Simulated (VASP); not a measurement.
Computed with PBE GGA with D4 dispersion, VASP's PBE PAW potentials (set 64) (plane waves; VASP).

VASP input:

KPOINTS:
```
k-points along high-symmetry lines
15
Line-mode
Reciprocal
  0.000000   0.000000   0.000000 ! GAMMA
  0.000000   0.500000   0.000000 ! X

  0.000000   0.500000   0.000000 ! X
  0.500000   0.500000   0.000000 ! M

  0.500000   0.500000   0.000000 ! M
  0.000000   0.000000   0.000000 ! GAMMA

  0.000000   0.000000   0.000000 ! GAMMA
  0.500000   0.500000   0.500000 ! R

  0.500000   0.500000   0.500000 ! R
  0.000000   0.500000   0.000000 ! X

  0.500000   0.500000   0.500000 ! R
  0.500000   0.500000   0.000000 ! M
```

### INCAR
```
LCHARG  =  .False.
NELM  =  100
LORBIT  =  11   # lm-projected
LMAXMIX  =  4   # l cut-off of mixed one-centre charges
GGA  =  PE
ENCUT  =  520   # plane-wave cut-off (eV)
LWAVE  =  .False.
ALGO  =  Normal   # blocked Davidson
LREAL  =  .False.   # projection in real space or not
ICHARG  =  11   # fixed density
ISMEAR  =  0   # Gaussian
EDIFF  =  1E-7   # SCF stop (eV)
IVDW  =  13   # D4
LASPH  =  .True.   # aspherical one-centre terms
SIGMA  =  0.05   # width (eV)
SYSTEM  =  TlBr
PREC  =  Accurate
```

POSCAR:
```
TlBr
4.0018770
  0.9999999733   0.0000000000   0.0000000000
  0.0000000000   0.9999999733   0.0000000000
  0.0000000000   0.0000000000   0.9999999733
Tl Br
1 1
direct
  0.0000000000   0.0000000000   0.0000000000
  0.5000000000   0.5000000000   0.5000000000
```

POTCAR, in this order: Tl_d Br (PBE.64 set). Program: vasp_std. Read from the step before: CHGCAR.

Output

**OSZICAR**
```
       N       E                     dE             d eps       ncg     rms          rms(c)
DAV:   1     0.962815973156E+02    0.96282E+02   -0.98936E+03  2552   0.124E+03
DAV:   2    -0.152578948855E+01   -0.97807E+02   -0.94345E+02  3138   0.248E+02
DAV:   3    -0.532773957434E+01   -0.38020E+01   -0.37962E+01  2772   0.431E+01
DAV:   4    -0.535037044539E+01   -0.22631E-01   -0.22629E-01  2994   0.400E+00
DAV:   5    -0.535059033804E+01   -0.21989E-03   -0.21989E-03  2904   0.391E-01
DAV:   6    -0.535059458229E+01   -0.42442E-05   -0.42442E-05  3024   0.520E-02
DAV:   7    -0.535059469445E+01   -0.11216E-06   -0.11216E-06  2982   0.802E-03
DAV:   8    -0.535059469717E+01   -0.27178E-08   -0.27527E-08  2048   0.131E-03
   1 F= -.60303771E+01 E0= -.60303771E+01  d E =-.210101E-12
```

File OUTCAR:
```
 val. band max:        2.2050162361   @ k =   0.0000   0.5000   0.0000

 cond. band min:       4.1104569920   @ k =   0.0000   0.5000   0.0000



 k-point     1 :       0.0000    0.0000    0.0000
  band No.  band energies     occupation
      1     -11.4316      2.00000
      2      -7.8652      2.00000
      3      -7.8652      2.00000
      4      -7.6969      2.00000
      5      -7.6969      2.00000
      6      -7.6969      2.00000
      7      -2.4024      2.00000
      8       0.9753      2.00000
      9       0.9753      2.00000
     10       0.9753      2.00000
     11       9.2676      0.00000
     12       9.2676      0.00000
     13       9.3803      0.00000
     14       9.3803      0.00000

 k-point     2 :       0.0000    0.0357    0.0000
  band No.  band energies     occupation
      1     -11.4289      2.00000
      2      -7.8650      2.00000
      3      -7.8636      2.00000
      4      -7.6976      2.00000
      5      -7.6976      2.00000
      6      -7.6968      2.00000
      7      -2.4131      2.00000
      8       0.9807      2.00000
      9       0.9807      2.00000
     10       0.9812      2.00000
     11       8.9946      0.00000
     12       9.2756      0.00000
     13       9.3625      0.00000
     14       9.3625      0.00000

 k-point     3 :       0.0000    0.0714    0.0000
  band No.  band energies     occupation
      1     -11.4211      2.00000
      2      -7.8647      2.00000
      3      -7.8589      2.00000
      4      -7.6997      2.00000
      5      -7.6997      2.00000
      6      -7.6966      2.00000
      7      -2.4445      2.00000
      8       0.9968      2.00000
      9       0.9968      2.00000
     10       0.9995      2.00000
     11       8.6146      0.00000
     12       9.2996      0.00000
     13       9.3098      0.00000
     14       9.3098      0.00000

 k-point     4 :       0.0000    0.1071    0.0000
  band No.  band energies     occupation
      1     -11.4085      2.00000
...
```

The density is held fixed in this step, so its total energy and stress have no physical meaning. Unless said otherwise, spin-orbit coupling is left out, though it shifts the bands of the heavy elements here.

The compound is TlBr in the CsCl type structure. It was relaxed first.
